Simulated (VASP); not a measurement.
Output of a VASP run:

### OUTCAR
```
 ion  position               nearest neighbor table
   1  0.000  0.000  0.000-   2 2.44   2 2.44   2 2.44   2 2.44   2 2.44   2 2.44
   2  0.500  0.500  0.500-   1 2.44   1 2.44   1 2.44   1 2.44   1 2.44   1 2.44
  LATTYP: Found a face centered cubic cell.
 ALAT       =     4.8800000000
 Subroutine PRICEL returns:
 Original cell was already a primitive cell.
 Subroutine GETGRP returns: Found 48 space group operations
The static configuration has the point symmetry O_h .
The dynamic configuration has the point symmetry O_h .
 Subroutine INISYM returns: Found 48 space group operations
 Subroutine IBZKPT returns following result:
 Found     29 irreducible k-points:

 Following reciprocal coordinates:
            Coordinates               Weight
  0.000000  0.000000  0.000000      1.000000
  0.125000  0.000000  0.000000      8.000000
  0.250000  0.000000  0.000000      8.000000
  0.375000  0.000000  0.000000      8.000000
  0.500000  0.000000  0.000000      4.000000
  0.125000  0.125000  0.000000      6.000000
  0.250000  0.125000  0.000000     24.000000
  0.375000  0.125000  0.000000     24.000000
  0.500000  0.125000  0.000000     24.000000
 -0.375000  0.125000  0.000000     24.000000
 -0.250000  0.125000  0.000000     24.000000
 -0.125000  0.125000  0.000000     12.000000
  0.250000  0.250000  0.000000      6.000000
  0.375000  0.250000  0.000000     24.000000
  0.500000  0.250000  0.000000     24.000000
 -0.375000  0.250000  0.000000     24.000000
 -0.250000  0.250000  0.000000     12.000000
  0.375000  0.375000  0.000000      6.000000
  0.500000  0.375000  0.000000     24.000000
 -0.375000  0.375000  0.000000     12.000000
  0.500000  0.500000  0.000000      3.000000
  0.375000  0.250000  0.125000     24.000000
  0.500000  0.250000  0.125000     48.000000
 -0.375000  0.250000  0.125000     24.000000
  0.500000  0.375000  0.125000     24.000000
 -0.375000  0.375000  0.125000     48.000000
 -0.250000  0.375000  0.125000     24.000000
 -0.375000  0.500000  0.125000     12.000000
 -0.250000  0.500000  0.250000      6.000000
   k-points           NKPTS =     29   k-points in BZ     NKDIM =     29   number of bands    NBANDS=     12
   number of dos      NEDOS =    301   number of ions     NIONS =      2
   total plane-waves  NPLWV =  21952
   dimension x,y,z NGX =    28 NGY =   28 NGZ =   28
   dimension x,y,z NGXF=    56 NGYF=   56 NGZF=   56
   ions per type =               1   1
   PREC   = accura    normal or accurate (medium, high low for compatibility)
   ISTART =      0    job   : 0-new  1-cont  2-samecut
   ICHARG =      2    charge: 1-file 2-atom 10-const
   ISPIN  =      1    spin polarized calculation?
   LNONCOLLINEAR =      F non collinear calculations
   LSORBIT =      F    spin-orbit coupling
   INIWAV =      1    electr: 0-lowe 1-rand  2-diag
   ENCUT  =  520.0 eV  38.22 Ry    6.18 a.u.   6.42  6.42  6.42*2*pi/ulx,y,z
   NELM   =    100;   NELMIN=  2; NELMDL= -5     # of ELM steps
   EDIFF  = 0.1E-05   stopping-criterion for ELM
   LREAL  =      F    real-space projection
   NLSPLINE    = F    spline interpolate recip. space projectors
   LMAXMIX     =    4 max onsite mixed and CHGCAR
   VOSKOWN=      0    Vosko Wilk Nusair interpolation
   EDIFFG = -.1E-01   stopping-criterion for IOM
   NSW    =     60    number of steps for IOM
   NBLOCK =      1;   KBLOCK =     60    inner block; outer block
   IBRION =      2    ionic relax: 0-MD 1-quasi-New 2-CG
   NFREE  =      1    steps in history (QN), initial steepest desc. (CG)
   ISIF   =      3    stress and relaxation
   ISYM   =      2    0-nonsym 1-usesym 2-fastsym
   TEIN   =    0.0    initial temperature
   TEBEG  =    0.0;   TEEND  =   0.0 temperature during run
   SMASS  =  -3.00    Nose mass-parameter (am)
   PSTRESS=    0.0 pullay stress
   NELECT =      16.0000    total number of electrons
   EFERMI =   0.00;   METHOD = LEGACY
   ISMEAR =     0;   SIGMA  =   0.05  broadening in eV -4-tet -1-fermi 0-gaus
   IALGO  =     38    algorithm
...
```

### OSZICAR
```
...
DAV:   8    -0.328232249681E+02    0.30469E+00   -0.57092E-01   824   0.100E+01    0.282E+00
DAV:   9    -0.330295956995E+02   -0.20637E+00   -0.50444E-01   792   0.910E+00    0.261E+00
DAV:  10    -0.331478909837E+02   -0.11830E+00   -0.19915E-01   788   0.438E+00    0.809E-01
DAV:  11    -0.331433677289E+02    0.45233E-02   -0.80650E-03   912   0.767E-01    0.719E-01
DAV:  12    -0.331403646102E+02    0.30031E-02   -0.85908E-03   860   0.685E-01    0.197E-01
DAV:  13    -0.331404201007E+02   -0.55490E-04   -0.81297E-03   832   0.699E-01    0.219E-01
DAV:  14    -0.331411695675E+02   -0.74947E-03   -0.18439E-03   800   0.466E-01    0.994E-02
DAV:  15    -0.331412038545E+02   -0.34287E-04   -0.10596E-04   856   0.827E-02    0.799E-02
DAV:  16    -0.331412290409E+02   -0.25186E-04   -0.88842E-05   848   0.894E-02    0.193E-02
DAV:  17    -0.331412569192E+02   -0.27878E-04   -0.19013E-05  1072   0.507E-02    0.226E-02
DAV:  18    -0.331412422415E+02    0.14678E-04   -0.36431E-06   880   0.180E-02    0.307E-03
DAV:  19    -0.331412470819E+02   -0.48404E-05   -0.30099E-07   388   0.487E-03    0.576E-03
DAV:  20    -0.331412412398E+02    0.58421E-05   -0.19422E-07   384   0.610E-03    0.247E-03
DAV:  21    -0.331412428869E+02   -0.16471E-05   -0.10139E-07   388   0.334E-03    0.620E-04
DAV:  22    -0.331412425292E+02    0.35769E-06   -0.15940E-08   380   0.146E-03
   1 F= -.33141243E+02 E0= -.33141243E+02  d E =-.331412E+02
       N       E                     dE             d eps       ncg     rms          rms(c)
DAV:   1    -0.331475658131E+02   -0.63229E-02   -0.15619E-01   888   0.359E+00    0.932E-01
DAV:   2    -0.331419601370E+02    0.56057E-02   -0.15385E-02   840   0.117E+00    0.341E-01
DAV:   3    -0.331410712056E+02    0.88893E-03   -0.68925E-03  1064   0.612E-01    0.441E-01
DAV:   4    -0.331408961099E+02    0.17510E-03   -0.43532E-04  1052   0.196E-01    0.310E-01
DAV:   5    -0.331411906786E+02   -0.29457E-03   -0.70170E-04  1072   0.141E-01    0.419E-02
DAV:   6    -0.331411527719E+02    0.37907E-04   -0.98762E-06   924   0.336E-02    0.349E-02
DAV:   7    -0.331411232373E+02    0.29535E-04   -0.73045E-06   788   0.312E-02    0.235E-02
DAV:   8    -0.331410432979E+02    0.79939E-04   -0.38902E-05  1280   0.680E-02    0.105E-02
DAV:   9    -0.331410550591E+02   -0.11761E-04   -0.78677E-07   476   0.125E-02    0.306E-03
DAV:  10    -0.331410553521E+02   -0.29299E-06   -0.26957E-07   376   0.407E-03
   2 F= -.33141055E+02 E0= -.33141055E+02  d E =0.187177E-03
       N       E                     dE             d eps       ncg     rms          rms(c)
DAV:   1    -0.331436070453E+02   -0.25520E-02   -0.50011E-02   884   0.203E+00    0.530E-01
DAV:   2    -0.331418292202E+02    0.17778E-02   -0.48202E-03   832   0.660E-01    0.191E-01
DAV:   3    -0.331414261443E+02    0.40308E-03   -0.21490E-03  1064   0.344E-01    0.246E-01
DAV:   4    -0.331414357204E+02   -0.95760E-05   -0.13713E-04  1052   0.110E-01    0.172E-01
DAV:   5    -0.331414489605E+02   -0.13240E-04   -0.22447E-04  1072   0.780E-02    0.231E-02
DAV:   6    -0.331414634335E+02   -0.14473E-04   -0.36776E-06   940   0.195E-02    0.187E-02
DAV:   7    -0.331414672822E+02   -0.38487E-05   -0.26327E-06   764   0.185E-02    0.116E-02
DAV:   8    -0.331415054841E+02   -0.38202E-04   -0.97663E-06  1296   0.337E-02    0.641E-03
DAV:   9    -0.331414997453E+02    0.57388E-05   -0.25197E-07   372   0.700E-03    0.133E-03
DAV:  10    -0.331414997660E+02   -0.20728E-07   -0.12566E-07   352   0.257E-03
   3 F= -.33141500E+02 E0= -.33141500E+02  d E =-.257237E-03
```

File OUTCAR:
```
------------------------ aborting loop because EDIFF is reached ----------------------------------------
  FORCE on cell =-STRESS in cart. coord.  units (eV):
  Direction    XX          YY          ZZ          XY          YZ          ZX
  --------------------------------------------------------------------------------------
  Total        0.0016004      0.0016004      0.0016004      0.0000000      0.0000000      0.0000000
  in kB        0.0878978      0.0878978      0.0878978      0.0000000      0.0000000      0.0000000
  external PRESSURE =       0.0878978 kB  Pullay stress =       0.0000000 kB
  volume of cell :       29.17
      direct lattice vectors                 reciprocal lattice vectors
     0.000000000  2.443312572  2.443312572    -0.204640211  0.204640211  0.204640211
     2.443312572  0.000000000  2.443312572     0.204640211 -0.204640211  0.204640211
     2.443312572  2.443312572  0.000000000     0.204640211  0.204640211 -0.204640211
 POSITION                                       TOTAL-FORCE (eV/Angst)
 -----------------------------------------------------------------------------------
      0.00000      0.00000      0.00000        -0.000000      0.000000     -0.000000
      2.44331      2.44331      2.44331         0.000000     -0.000000      0.000000
 -----------------------------------------------------------------------------------
    total drift:                                0.000000      0.000000      0.000000
  FREE ENERGIE OF THE ION-ELECTRON SYSTEM (eV)
  ---------------------------------------------------
  free  energy   TOTEN  =       -33.1414997660 eV

  energy  without entropy=      -33.1414997660  energy(sigma->0) =      -33.14149977

 reached required accuracy - stopping structural energy minimisation
```
(Selected blocks of OUTCAR.)

POSCAR:
```
YN
1
    0.0000000000     2.4400000000     2.4400000000
    2.4400000000     0.0000000000     2.4400000000
    2.4400000000     2.4400000000     0.0000000000
Y N
1 1
Direct
  0.0000000000   0.0000000000   0.0000000000
  0.5000000000   0.5000000000   0.5000000000
```

Task: Reconstruct the remaining input files.

Result: One answer among several that fit: the input of the run itself, r2SCAN+rVV10, plane waves, VASP's PBE PAW potentials (set 64).

### KPOINTS
```
Automatic mesh
0
Gamma
8 8 8
0 0 0
```

**INCAR**
```
SYSTEM = YN
PREC = Accurate
ENCUT = 520
EDIFF = 1E-6
NELM = 100
ALGO = Normal
LREAL = .FALSE.
LASPH = .TRUE.
ISMEAR = 0
SIGMA = 0.05
METAGGA = R2SCAN
LUSE_VDW = .TRUE.
BPARAM = 11.95
CPARAM = 0.0093
LMIXTAU = .TRUE.
LMAXMIX = 4
LWAVE = .FALSE.
LCHARG = .FALSE.
IBRION = 2
ISIF = 3
NSW = 60
EDIFFG = -0.01
```

POTCAR, in this order: Y_sv N (PBE.64 set). Program: vasp_std.

The compound is YN in the rock salt structure. This run relaxes it. Symmetry was kept, so distortions that lower it aren't found.
